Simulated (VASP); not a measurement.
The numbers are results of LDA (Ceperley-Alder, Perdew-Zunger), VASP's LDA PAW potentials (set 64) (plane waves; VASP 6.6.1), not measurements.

The input files of a VASP run:

### KPOINTS
```
kpoints
0
gamma
 7 7 7
```

**POSCAR**
```
WO3
1
    3.7894882992     0.0000000000     0.0000000000
   -0.0000000000     3.7894882992    -0.0000000000
   -0.0000000000    -0.0000000000     3.7894882992
W O
1 3
Direct
  0.0000000000   0.0000000000   0.0000000000
  0.5000000000   0.0000000000   0.0000000000
  0.0000000000   0.0000000000   0.5000000000
  0.0000000000   0.5000000000   0.0000000000
```

**INCAR**
```
SYSTEM = WO3
PREC = Accurate; ENCUT = 520; LREAL = F
LASPH = T
EDIFF = 1E-7; NELM = 100; ALGO = Normal
LMAXMIX = 6
ISMEAR = -5
ISIF = 2
LWAVE = F; LCHARG = T; LORBIT = 11
NEDOS = 601
LEFG = T
```

POTCAR, in this order: W_sv O (LDA.64 set). Program: vasp_std.

What VASP printed:

**OUTCAR**
```
 ion  position               nearest neighbor table
   1  0.000  0.000  0.000-   2 1.89   3 1.89   4 1.89   3 1.89   4 1.89   2 1.89
   2  0.500  0.000  0.000-   1 1.89   1 1.89
   3  0.000  0.000  0.500-   1 1.89   1 1.89
   4  0.000  0.500  0.000-   1 1.89   1 1.89
  LATTYP: Found a simple cubic cell.
 ALAT       =     3.7894882992
 Subroutine PRICEL returns:
 Original cell was already a primitive cell.
 Subroutine GETGRP returns: Found 48 space group operations
The static configuration has the point symmetry O_h .
The dynamic configuration has the point symmetry O_h .
 Subroutine INISYM returns: Found 48 space group operations
 Subroutine IBZKPT returns following result:
 Found     20 irreducible k-points:

 Following reciprocal coordinates:
            Coordinates               Weight
  0.000000  0.000000  0.000000      1.000000
  0.142857  0.000000  0.000000      6.000000
  0.285714  0.000000  0.000000      6.000000
  0.428571  0.000000  0.000000      6.000000
  0.142857  0.142857  0.000000     12.000000
  0.285714  0.142857  0.000000     24.000000
  0.428571  0.142857  0.000000     24.000000
  0.285714  0.285714  0.000000     12.000000
  0.428571  0.285714  0.000000     24.000000
  0.428571  0.428571  0.000000     12.000000
  0.142857  0.142857  0.142857      8.000000
  0.285714  0.142857  0.142857     24.000000
  0.428571  0.142857  0.142857     24.000000
  0.285714  0.285714  0.142857     24.000000
  0.428571  0.285714  0.142857     48.000000
  0.428571  0.428571  0.142857     24.000000
  0.285714  0.285714  0.285714      8.000000
  0.428571  0.285714  0.285714     24.000000
  0.428571  0.428571  0.285714     24.000000
  0.428571  0.428571  0.428571      8.000000
   k-points           NKPTS =     20   k-points in BZ     NKDIM =     20   number of bands    NBANDS=     20
   number of dos      NEDOS =    601   number of ions     NIONS =      4
   total plane-waves  NPLWV =  21952
   dimension x,y,z NGX =    28 NGY =   28 NGZ =   28
   dimension x,y,z NGXF=    56 NGYF=   56 NGZF=   56
   ions per type =               1   3
   PREC   = accura    normal or accurate (medium, high low for compatibility)
   ISTART =      0    job   : 0-new  1-cont  2-samecut
   ICHARG =      2    charge: 1-file 2-atom 10-const
   ISPIN  =      1    spin polarized calculation?
   LNONCOLLINEAR =      F non collinear calculations
   LSORBIT =      F    spin-orbit coupling
   INIWAV =      1    electr: 0-lowe 1-rand  2-diag
   ENCUT  =  520.0 eV  38.22 Ry    6.18 a.u.   7.05  7.05  7.05*2*pi/ulx,y,z
   NELM   =    100;   NELMIN=  2; NELMDL= -5     # of ELM steps
   EDIFF  = 0.1E-06   stopping-criterion for ELM
   LREAL  =      F    real-space projection
   NLSPLINE    = F    spline interpolate recip. space projectors
   LMAXMIX     =    6 max onsite mixed and CHGCAR
   VOSKOWN=      0    Vosko Wilk Nusair interpolation
   EDIFFG = 0.1E-05   stopping-criterion for IOM
   NSW    =      0    number of steps for IOM
   NBLOCK =      1;   KBLOCK =      1    inner block; outer block
   IBRION =     -1    ionic relax: 0-MD 1-quasi-New 2-CG
   NFREE  =      0    steps in history (QN), initial steepest desc. (CG)
   ISIF   =      2    stress and relaxation
   ISYM   =      2    0-nonsym 1-usesym 2-fastsym
   TEIN   =    0.0    initial temperature
   TEBEG  =    0.0;   TEEND  =   0.0 temperature during run
   SMASS  =  -3.00    Nose mass-parameter (am)
   PSTRESS=    0.0 pullay stress
   NELECT =      32.0000    total number of electrons
   EFERMI =   0.00;   METHOD = LEGACY
   ISMEAR =    -5;   SIGMA  =   0.20  broadening in eV -4-tet -1-fermi 0-gaus
   IALGO  =     38    algorithm
   LDIAG  =      T    sub-space diagonalisation (order eigenvalues)
   IMIX   =      4    mixing-type and parameters
...
```

File OSZICAR:
```
       N       E                     dE             d eps       ncg     rms          rms(c)
DAV:   1     0.292225742685E+03    0.29223E+03   -0.17893E+04   800   0.166E+03
DAV:   2    -0.312012272598E+02   -0.32343E+03   -0.31033E+03  1044   0.446E+02
DAV:   3    -0.486162724253E+02   -0.17415E+02   -0.17285E+02   924   0.107E+02
DAV:   4    -0.488536356744E+02   -0.23736E+00   -0.23723E+00   888   0.139E+01
DAV:   5    -0.488572158479E+02   -0.35802E-02   -0.35800E-02   904   0.174E+00    0.521E+01
DAV:   6    -0.403185113550E+02    0.85387E+01   -0.43251E+01   952   0.591E+01    0.136E+01
DAV:   7    -0.398898509190E+02    0.42866E+00   -0.38792E+00   908   0.170E+01    0.124E+01
DAV:   8    -0.397543735012E+02    0.13548E+00   -0.64417E-01   916   0.866E+00    0.285E+00
DAV:   9    -0.397231667807E+02    0.31207E-01   -0.70250E-02   868   0.293E+00    0.446E-01
DAV:  10    -0.397219329073E+02    0.12339E-02   -0.43124E-03   976   0.615E-01    0.166E-01
DAV:  11    -0.397216854657E+02    0.24744E-03   -0.77571E-04   944   0.319E-01    0.403E-02
DAV:  12    -0.397217099944E+02   -0.24529E-04   -0.11855E-04   912   0.937E-02    0.187E-02
DAV:  13    -0.397217071183E+02    0.28762E-05   -0.19652E-05   912   0.410E-02    0.506E-03
DAV:  14    -0.397217071509E+02   -0.32597E-07   -0.84146E-07   932   0.822E-03
   1 F= -.39721707E+02 E0= -.39721707E+02  d E =0.000000E+00
```

### OUTCAR
```
------------------------ aborting loop because EDIFF is reached ----------------------------------------
  FORCE on cell =-STRESS in cart. coord.  units (eV):
  Direction    XX          YY          ZZ          XY          YZ          ZX
  --------------------------------------------------------------------------------------
  Total        0.0009101      0.0009101      0.0009101     -0.0000000     -0.0000000     -0.0000000
  in kB        0.0267958      0.0267958      0.0267958     -0.0000000     -0.0000000     -0.0000000
  external PRESSURE =       0.0267958 kB  Pullay stress =       0.0000000 kB
  volume of cell :       54.42
      direct lattice vectors                 reciprocal lattice vectors
     3.789488299  0.000000000  0.000000000     0.263887871  0.000000000  0.000000000
     0.000000000  3.789488299  0.000000000     0.000000000  0.263887871  0.000000000
     0.000000000  0.000000000  3.789488299     0.000000000  0.000000000  0.263887871
  FREE ENERGIE OF THE ION-ELECTRON SYSTEM (eV)
  ---------------------------------------------------
  free  energy   TOTEN  =       -39.7217071509 eV

  energy  without entropy=      -39.7217071509  energy(sigma->0) =      -39.72170715

 total charge

# of ion       s       p       d       tot
------------------------------------------
    1        2.404   6.592   3.023  12.019
    2        1.562   3.502   0.000   5.064
    3        1.562   3.502   0.000   5.064
    4        1.562   3.502   0.000   5.064
--------------------------------------------------
tot          7.090  17.099   3.023  27.212

 Electric field gradients after diagonalization (V/A^2)
 (convention: |V_zz| > |V_xx| > |V_yy|)
----------------------------------------------------------------------
 ion       V_xx      V_yy      V_zz     asymmetry (V_yy - V_xx)/ V_zz
----------------------------------------------------------------------
   1       0.000     0.000     0.000      -0.134
   2     -10.448   -10.448    20.895       0.000
   3     -10.448   -10.448    20.895       0.000
   4     -10.448   -10.448    20.895       0.000
```
(Selected blocks of OUTCAR.)

The structure was generated: WO3 was put into the ReO3 type (Pm-3m), which need not be its known phase. It was relaxed first.
